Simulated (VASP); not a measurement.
```yaml
crystal:
  lattice:
    - [1.42489, -2.46797, 0.00000]
    - [1.42489, 2.46797, 0.00000]
    - [0.00000, 0.00000, 4.54445]
  atoms:
    - { symbol: Ti, position: [0.33333, 0.66667, 0.25000] }
    - { symbol: Ti, position: [0.66667, 0.33333, 0.75000] }
```

Level of theory: LDA (Ceperley-Alder, Perdew-Zunger), VASP's LDA PAW potentials (set 64) (plane waves; VASP). Numerical set-up: 480 eV cut-off, 18×18×10 Γ-centred mesh, first-order Methfessel-Paxton smearing of 0.10 eV, potentials Ti_sv.

Each row applies one change to this cell, which was relaxed at other settings and keeps the small stress of the first row; at a fixed cut-off the stress holds a Pulay part, so it need not integrate to ΔE exactly. Stress is in GPa, positive when the cell is compressed.

| change | ΔE (meV/atom) | σxx | σyy | σzz | largest shear component, with its sign (GPa) | largest force (eV/Å) |
|---|---|---|---|---|---|---|
| none | 0.0 | 0.89 | 0.89 | 0.19 | 0.00 | 0.000 |
| uniaxial strain of +0.5 % along z | 0.0 | 0.42 | 0.42 | -0.83 | 0.00 | 0.000 |
| uniaxial strain of -0.5 % along z | 0.5 | 1.37 | 1.37 | 1.21 | 0.00 | 0.000 |
| uniaxial strain of +1.0 % along z | 0.6 | -0.03 | -0.03 | -1.86 | 0.00 | 0.000 |
| uniaxial strain of -1.0 % along z | 1.4 | 1.86 | 1.86 | 2.26 | 0.00 | 0.000 |
| uniaxial strain of +1.5 % along z | 1.6 | -0.46 | -0.46 | -2.90 | 0.00 | 0.000 |
| uniaxial strain of -1.5 % along z | 2.9 | 2.36 | 2.36 | 3.33 | 0.00 | 0.000 |
| uniaxial strain of +2.0 % along z | 3.2 | -0.88 | -0.88 | -3.91 | 0.00 | 0.000 |
| uniaxial strain of -2.0 % along z | 5.0 | 2.87 | 2.87 | 4.44 | 0.00 | 0.000 |
| uniaxial strain of +2.5 % along z | … | … | … | … | … | … |
| uniaxial strain of -2.5 % along z | 7.6 | 3.39 | 3.39 | 5.56 | 0.00 | 0.000 |
| uniaxial strain of +3.0 % along z | … | … | … | … | … | … |
| uniaxial strain of -3.0 % along z | 10.8 | 3.94 | 3.94 | 6.69 | 0.00 | 0.000 |

What belongs in the gaps?

- uniaxial strain of +3.0 % along z, ΔE (meV/atom): 7.9
- uniaxial strain of +3.0 % along z, σxx: -1.70
- uniaxial strain of +3.0 % along z, σyy: -1.70
- uniaxial strain of +3.0 % along z, σzz: -5.78
- uniaxial strain of +3.0 % along z, largest shear component, with its sign (GPa): 0.00
- uniaxial strain of +3.0 % along z, largest force (eV/Å): 0.000
- uniaxial strain of +2.5 % along z, ΔE (meV/atom): 5.3
- uniaxial strain of +2.5 % along z, σxx: -1.29
- uniaxial strain of +2.5 % along z, σyy: -1.29
- uniaxial strain of +2.5 % along z, σzz: -4.88
- uniaxial strain of +2.5 % along z, largest shear component, with its sign (GPa): 0.00
- uniaxial strain of +2.5 % along z, largest force (eV/Å): 0.000

Failed runs are left out, and for metals the shear rows, which the mesh's noise covers.

The compound is Ti in the hcp structure.
